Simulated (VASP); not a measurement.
Calculation: PBE GGA, VASP's PBE PAW potentials (set 64) (plane waves; VASP).

Input for VASP

INCAR:
```
! general
SYSTEM  = LaB
PREC    = Accurate
ENCUT   = 520   ! plane-wave cut-off (eV)
LREAL   = .FALSE.   ! projection in real space or not
LASPH   = .TRUE.   ! aspherical one-centre terms

! electronic loop
EDIFF   = 1E-6   ! SCF stop (eV)
NELM    = 100   ! most electronic steps
ALGO    = Normal   ! blocked Davidson
LMAXMIX = 6   ! l cut-off of mixed one-centre charges

! smearing
ISMEAR  = 1   ! Methfessel-Paxton
SIGMA   = 0.1

! functional
GGA     = PE   ! PBE

! ions
IBRION  = 2   ! conjugate gradients
NSW     = 60
ISIF    = 3   ! ions, shape and volume
EDIFFG  = -0.01

! output
LWAVE   = .FALSE.
LCHARG  = .FALSE.
```

**KPOINTS**
```
Automatic mesh
0
Gamma
9 9 9
0 0 0
```

### POSCAR
```
LaB
1.0
  0.0000000000   3.0242726928   3.0242726928
  3.0242726928   0.0000000000   3.0242726928
  3.0242726928   3.0242726928   0.0000000000
La B
1 1
Cartesian
  0.0000000000   0.0000000000   0.0000000000
  1.5121363464   1.5121363464   1.5121363464
```

POTCAR, in this order: La B (PBE.64 set). Program: vasp_std.

Output of the run:

### OSZICAR
```
       N       E                     dE             d eps       ncg     rms          rms(c)
DAV:   1     0.126434365203E+03    0.12643E+03   -0.51963E+03   770   0.161E+03
DAV:   2     0.895646483734E+00   -0.12554E+03   -0.12257E+03  1146   0.234E+02
DAV:   3    -0.101125393872E+02   -0.11008E+02   -0.10755E+02  1142   0.106E+02
DAV:   4    -0.106423458047E+02   -0.52981E+00   -0.51778E+00  1308   0.197E+01
DAV:   5    -0.106901371564E+02   -0.47791E-01   -0.47740E-01  1332   0.549E+00    0.457E+00
DAV:   6    -0.986862290474E+01    0.82151E+00   -0.33087E+00  1260   0.936E+00    0.217E+00
DAV:   7    -0.984755292127E+01    0.21070E-01   -0.23696E-01  1436   0.326E+00    0.105E+00
DAV:   8    -0.985453855561E+01   -0.69856E-02   -0.64479E-02  1300   0.296E+00    0.306E-01
DAV:   9    -0.985501187077E+01   -0.47332E-03   -0.69559E-03  1380   0.837E-01    0.149E-01
DAV:  10    -0.985510415825E+01   -0.92287E-04   -0.29221E-03  1313   0.752E-01    0.819E-02
DAV:  11    -0.985502161391E+01    0.82544E-04   -0.49864E-04  1284   0.280E-01    0.336E-02
DAV:  12    -0.985503323008E+01   -0.11616E-04   -0.36526E-05  1137   0.579E-02    0.499E-03
DAV:  13    -0.985503284576E+01    0.38432E-06   -0.37983E-06  1148   0.175E-02
   1 F= -.98550328E+01 E0= -.98550141E+01  d E =-.985503E+01
```

**OUTCAR**
```
------------------------ aborting loop because EDIFF is reached ----------------------------------------
  FORCE on cell =-STRESS in cart. coord.  units (eV):
  Direction    XX          YY          ZZ          XY          YZ          ZX
  --------------------------------------------------------------------------------------
  Total       -0.0163275     -0.0163275     -0.0163275      0.0000000      0.0000000      0.0000000
  in kB       -0.4728652     -0.4728652     -0.4728652      0.0000000      0.0000000      0.0000000
  external PRESSURE =      -0.4728652 kB  Pullay stress =       0.0000000 kB
  volume of cell :       55.32
      direct lattice vectors                 reciprocal lattice vectors
     0.000000000  3.024272693  3.024272693    -0.165329007  0.165329007  0.165329007
     3.024272693  0.000000000  3.024272693     0.165329007 -0.165329007  0.165329007
     3.024272693  3.024272693  0.000000000     0.165329007  0.165329007 -0.165329007
 POSITION                                       TOTAL-FORCE (eV/Angst)
 -----------------------------------------------------------------------------------
      0.00000      0.00000      0.00000         0.000000      0.000000      0.000000
      1.51214      1.51214      1.51214        -0.000000     -0.000000     -0.000000
 -----------------------------------------------------------------------------------
    total drift:                                0.000000      0.000000      0.000000
  FREE ENERGIE OF THE ION-ELECTRON SYSTEM (eV)
  ---------------------------------------------------
  free  energy   TOTEN  =        -9.8550328458 eV

  energy  without entropy=       -9.8549767104  energy(sigma->0) =       -9.85501413

 reached required accuracy - stopping structural energy minimisation
```
(Selected blocks of OUTCAR.)

The structure was generated: LaB was put into the zinc blende type (F-43m), which need not be its known phase. It was relaxed first, which changed the volume by -27 %. The start is the result of an earlier pass. The run is not spin-polarised, so a magnetic state, which the partly filled boron p bands might favour, was not tried.
